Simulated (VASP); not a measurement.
OSZICAR of a VASP run on BaZrO3 (cubic perovskite):

**OSZICAR**
```
       N       E                     dE             d eps       ncg     rms          rms(c)
DAV:   1     0.368972596379E+03    0.36897E+03   -0.25092E+04   960   0.190E+03
DAV:   2    -0.260096217068E+02   -0.39498E+03   -0.38837E+03  1248   0.428E+02
DAV:   3    -0.477101957467E+02   -0.21701E+02   -0.21676E+02  1616   0.989E+01
DAV:   4    -0.482086802061E+02   -0.49848E+00   -0.49833E+00  1344   0.122E+01
DAV:   5    -0.482180541677E+02   -0.93740E-02   -0.93737E-02  1416   0.118E+00    0.389E+01
DAV:   6    -0.408053697580E+02    0.74127E+01   -0.43258E+01  1144   0.469E+01    0.180E+01
DAV:   7    -0.408703594673E+02   -0.64990E-01   -0.28527E+00  1408   0.106E+01    0.994E+00
DAV:   8    -0.408740189313E+02   -0.36595E-02   -0.22315E-01  1280   0.410E+00    0.789E-01
DAV:   9    -0.408701109864E+02    0.39079E-02   -0.60414E-02  1200   0.147E+00    0.379E-01
DAV:  10    -0.408711356457E+02   -0.10247E-02   -0.11702E-02  1352   0.101E+00    0.185E-01
DAV:  11    -0.408709555958E+02    0.18005E-03   -0.10493E-03  1216   0.292E-01    0.332E-02
DAV:  12    -0.408709847501E+02   -0.29154E-04   -0.11297E-04  1248   0.897E-02    0.262E-02
DAV:  13    -0.408709867738E+02   -0.20237E-05   -0.12642E-05  1464   0.205E-02    0.462E-03
DAV:  14    -0.408709867285E+02    0.45380E-07   -0.17860E-07   824   0.351E-03
   1 F= -.28575193E+02 E0= -.28575193E+02  d E =-.285752E+02
```

Problem. Which electronic solver shows in the log?

Solution. It is blocked Davidson (ALGO = Normal, or the opening steps of other solvers). The INCAR had ALGO = Normal.

Problem. Can the final energy be trusted as converged?

Solution. The calculation finished and met its thresholds. It stopped with EDIFF = 1E-6, NELM = 100, NSW = 40 and EDIFFG = -0.02 after 1 ionic step (PBE GGA, plane waves, VASP's PBE PAW potentials (set 64)).

The compound is BaZrO3 in the cubic perovskite structure. It was relaxed first under an external pressure of 30 GPa, and this run continues at the same pressure (PSTRESS = 300). F and E0 in the last line are therefore enthalpies, with the pV term added; the energy itself is that of the last DAV line, -40.871 eV.
